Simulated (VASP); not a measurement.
Input:

```
Bi
1.0
    3.85932    -2.18569    -0.04750
    3.85932     2.18569    -0.04750
    2.66570     0.00000     3.54513
Bi
2
Direct
  0.24109   0.24109   0.24109
  0.75891   0.75891   0.75891
```

The numbers are results of r2SCAN meta-GGA, VASP's PBE PAW potentials (set 64) (plane waves; VASP 6.6.1), not measurements. Settings: 500 eV cut-off, 7×7×7 Γ-centred mesh, Gaussian smearing of 0.050 eV, potentials Bi_d.

The starting cell is already compressed, with a pressure of about 10 GPa at this level. Energy and stress use the plane-wave basis of the starting cell.

Q: The ions, cell shape and volume at an external pressure of 20.0 GPa are relaxed. Give the cell that the relaxation ends in.

A: 
```
Bi
1.0
    3.71079    -2.12924    -0.06251
    3.71079     2.12924    -0.06251
    2.54799     0.00000     3.43734
Bi
2
Direct
  0.24480   0.24480   0.24480
  0.75520   0.75520   0.75520
```
Space group R-3m (166), at a tolerance of 0.03 Å.

Q: How do energy and volume change from the first to the last step?

A: The energy (σ→0) changes by +244.6 meV/atom and the volume by -8.9 %, in 11 ionic steps.

The compound is Bi in the a7 structure. This run relaxes it under an external pressure of 20 GPa, without spin–orbit coupling. At this pressure real bismuth is body-centred cubic, so the a7 cell here is a hypothetical one, not the stable phase. Symmetry was kept, so distortions that lower it aren't found.
